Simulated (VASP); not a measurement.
Crystal: SnGeTe3.

```
Sn Ge Te
1.0
     2.07500    1.19800    9.66667
    -2.07500    1.19800    9.66667
     0.00000   -2.39600    9.66667
Sn Ge Te
1 1 3
Direct
  0.40000 0.40000 0.40000
  0.60000 0.60000 0.60000
  0.78800 0.78800 0.78800
  0.21200 0.21200 0.21200
  0.00000 0.00000 0.00000
```

The cell was built by a generator and needn't be a form met in nature.

| Property | Result |
| --- | --- |
| Program | VASP 6.6.1 |
| Task | relaxation of cell and atoms |
| Functional | PBE |
| Potentials or basis | VASP PAW PBE potentials, release 64 (Sn_d, Ge_d, Te) |
| Cutoff | 520 eV |
| k mesh | 4 × 4 × 4 |
| Occupations | gaussian, width 0.15 eV |
| Spin | no spin polarisation |

At the start: pressure 2.7 GPa; volume 28.84 Å³/atom.

**Question.** Where does the relaxation end?

**Answer.** Over 9 steps the energy falls by 35.3 meV/atom and the volume is 30.25 Å³/atom (+4.9 %); space group R3m (No. 160, to 0.05 Å).

Step by step:
```
step  energy change (eV)  largest force (eV/Å)  pressure (GPa)  volume (Å³)
   1              0.0000                1.0307            2.71       144.18
   2             -0.1241                0.4336           -0.65       154.57
   3             -0.1241                0.4308           -0.93       154.59
   4             -0.1621                0.1721           -1.09       153.28
   5             -0.1716                0.2428           -0.27       151.65
   6             -0.1731                0.1457           -0.20       152.07
   7             -0.1757                0.0677            0.39       151.13
   8             -0.1756                0.0967            0.36       151.21
   9             -0.1764                0.0744            0.00       151.23
```

Final structure:
```
CELL_PARAMETERS angstrom
2.14829 1.24032 9.45936
-2.14829 1.24032 9.45936
0.00000 -2.48063 9.45936
ATOMIC_POSITIONS crystal
Sn 0.39737 0.39737 0.39737
Ge 0.59801 0.59801 0.59801
Te 0.79036 0.79036 0.79036
Te 0.21418 0.21418 0.21418
Te 0.00008 0.00008 0.00008
```

Caveat: the k mesh is coarse (spacing up to 0.44 Å⁻¹), so the values aren't converged; the relaxation stopped at a loose force limit of 0.08 eV/Å, so its end isn't a converged minimum.

Cost: the PBE cell relaxation behind this (5 atoms in its input) took 5.9 min of wall time on one MPI rank of Intel Xeon Platinum 8488C (Sapphire Rapids). Command: `mpirun -np 1 vasp_std > vasp.out`. The host was shared with other jobs.
